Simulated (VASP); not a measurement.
Here is the system:

```xyz
10
Lattice="4.8450 0.0000 0.0000 -2.4225 4.1959 0.0000 0.0000 0.0000 24.6145" Properties=species:S:1:pos:R:3 pbc="T T T"
Li     0.0000     0.0000     7.8568
Li     2.4225     1.3986     8.8458
Li     0.0000     2.7973     9.8348
Li     0.0000     0.0000    10.8238
Li     2.4225     1.3986    11.8128
Li     0.0000     2.7973    12.8017
Li     0.0000     0.0000    13.7907
Li     2.4225     1.3986    14.7797
Li     0.0000     2.7973    15.7687
Li     0.0000     0.0000    16.7577
```

Calculation: PBEsol GGA, VASP's PBE PAW potentials (set 64) (plane waves; VASP 6.6.1). Settings: PREC = Normal, EDIFF = 1E-5, 450 eV cut-off, 7×7×1 Γ-centred mesh, first-order Methfessel-Paxton smearing of 0.10 eV, potentials Li_sv.

The cell is held fixed.

The ions are relaxed. What does this cell relax into?

```xyz
10
Lattice="4.8450 0.0000 0.0000 -2.4225 4.1959 0.0000 0.0000 0.0000 24.6145" Properties=species:S:1:pos:R:3 pbc="T T T"
Li     4.8450     0.0000     7.7281
Li     2.4225     1.3986     9.0898
Li     0.0000     2.7973     9.5938
Li     4.8450     0.0000    10.7220
Li     2.4225     1.3986    12.0044
Li     0.0000     2.7973    12.6101
Li     4.8450     0.0000    13.8926
Li     2.4225     1.3986    15.0207
Li     0.0000     2.7973    15.5247
Li     4.8450     0.0000    16.8864
```

How much energy does the relaxation gain?

The energy (σ→0) changes by -9.3 meV/atom, in 11 ionic steps.

```tsv
step	E(σ→0) (eV)	max force (eV/Å)	pressure (GPa)	volume (Å³)
1	-18.1658	0.168	-0.62	500.39
2	-18.1715	0.155	-0.62	500.39
3	-18.1864	0.128	-0.62	500.39
4	-18.2091	0.082	-0.61	500.39
5	-18.2236	0.179	-0.58	500.39
6	-18.2243	0.155	-0.59	500.39
7	-18.2357	0.119	-0.61	500.39
8	-18.2567	0.030	-0.63	500.39
9	-18.2581	0.037	-0.64	500.39
10	-18.2582	0.039	-0.64	500.39
11	-18.2592	0.011	-0.64	500.39
```

The cell is a thin slab with vacuum, built from Li (bcc): (111) face. Layers pair up through its whole thickness, even in the middle, so the result is that of a thin film and not of a surface on bulk bcc Li.
